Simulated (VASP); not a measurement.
VASP ran on this input.

### INCAR
```
SYSTEM = LiF
PREC = Accurate
ENCUT = 520
EDIFF = 1E-6
NELM = 60
ALGO = Normal
LREAL = .FALSE.
LASPH = .TRUE.
ISMEAR = 0
SIGMA = 0.05
GGA = PE
LWAVE = .FALSE.
LCHARG = .FALSE.
ISIF = 2
```

File POSCAR:
```
LiF
1
    0.0000000000     2.0553000000     2.0553000000
    2.0553000000     0.0000000000     2.0553000000
    2.0553000000     2.0553000000     0.0000000000
Li F
1 1
Direct
  0.0000000000   0.0000000000   0.0000000000
  0.5000000000   0.5000000000   0.5000000000
```

File KPOINTS:
```
Automatic mesh
0
Gamma
8 8 8
0 0 0
```

POTCAR, in this order: F Li_sv (PBE.64 set). Program: vasp_std.

Output of the run:

standard output:
```
 POSCAR found type information on POSCAR LiF
 POSCAR found :  2 types and       2 ions
 Reading from existing POTCAR
 Reading from existing POTCAR
 WARNING: type information on POSCAR and POTCAR are incompatible
 POTCAR overwrites the type information in POSCAR
 typ   1 type information:  Li F
 WARNING: type information on POSCAR and POTCAR are incompatible
 POTCAR overwrites the type information in POSCAR
 typ   2 type information:  F  Li
 LDA part: xc-table for (Slater+PW92), standard interpolation
 POSCAR, INCAR and KPOINTS ok, starting setup
 WAVECAR not read
 entering main loop
       N       E                     dE             d eps       ncg     rms          rms(c)
DAV:   1     0.237925628026E+02    0.23793E+02   -0.54719E+03   530   0.116E+03
DAV:   2    -0.829613235130E+01   -0.32089E+02   -0.31871E+02   571   0.187E+02
DAV:   3    -0.101323305539E+02   -0.18362E+01   -0.18272E+01   889   0.383E+01
DAV:   4    -0.101519111684E+02   -0.19581E-01   -0.19529E-01   674   0.378E+00
DAV:   5    -0.101519576793E+02   -0.46511E-04   -0.46511E-04   704   0.157E-01    0.456E+00
DAV:   6    -0.962620561162E+01    0.52575E+00   -0.29325E+00   548   0.131E+01    0.145E+00
DAV:   7    -0.963030988536E+01   -0.41043E-02   -0.18518E-02   675   0.155E+00    0.870E-01
DAV:   8    -0.963747134988E+01   -0.71615E-02   -0.17633E-02   700   0.173E+00    0.106E-01
DAV:   9    -0.963756595141E+01   -0.94602E-04   -0.89109E-04   573   0.325E-01    0.437E-02
DAV:  10    -0.963764190339E+01   -0.75952E-04   -0.17491E-04   582   0.124E-01    0.662E-03
DAV:  11    -0.963764512209E+01   -0.32187E-05   -0.23283E-06   696   0.201E-02    0.202E-03
DAV:  12    -0.963764503253E+01    0.89557E-07   -0.64045E-07   532   0.927E-03
   1 F= -.96376450E+01 E0= -.96376450E+01  d E =-.109215E-18
```

OUTCAR:
```
------------------------ aborting loop because EDIFF is reached ----------------------------------------
  FORCE on cell =-STRESS in cart. coord.  units (eV):
  Direction    XX          YY          ZZ          XY          YZ          ZX
  --------------------------------------------------------------------------------------
  Total       -0.2631222     -0.2631222     -0.2631222      0.0000000      0.0000000      0.0000000
  in kB      -24.2779690    -24.2779690    -24.2779690      0.0000000      0.0000000      0.0000000
  external PRESSURE =     -24.2779690 kB  Pullay stress =       0.0000000 kB
  volume of cell :       17.36
      direct lattice vectors                 reciprocal lattice vectors
     0.000000000  2.055300000  2.055300000    -0.243273488  0.243273488  0.243273488
     2.055300000  0.000000000  2.055300000     0.243273488 -0.243273488  0.243273488
     2.055300000  2.055300000  0.000000000     0.243273488  0.243273488 -0.243273488
  FREE ENERGIE OF THE ION-ELECTRON SYSTEM (eV)
  ---------------------------------------------------
  free  energy   TOTEN  =        -9.6376450325 eV

  energy  without entropy=       -9.6376450325  energy(sigma->0) =       -9.63764503
```
(Selected blocks of OUTCAR.)

Read input and log: which fault does this run have?
A. ALGO = VeryFast starts from random orbitals with almost no delay (NELMDL = -1)
B. the tetrahedron method needs a mesh, and KPOINTS holds a single point
C. POTCAR lists the elements in another order than POSCAR
D. ENCUT is too low for a cell relaxation, so Pulay stress biases the volume

C, POTCAR lists the elements in another order than POSCAR. The run ends without an error. Against the sound run, the pressure is nearly the same; the band gap hardly moves. That is due to the rock salt structure, where exchanging the two elements gives the same crystal. In structures whose sites are not interchangeable, the same fault computes a different, wrong crystal.

To mend it, use POTCAR Li_sv F of the PBE.64 set.

The mended run (PBE GGA, plane waves, VASP's PBE PAW potentials (set 64)) converges, and its OSZICAR ends with
```
   1 F= -.96376450E+01 E0= -.96376450E+01  d E =-.111320E-18
```

The compound is LiF in the rock salt structure. The cell was not relaxed at this level.
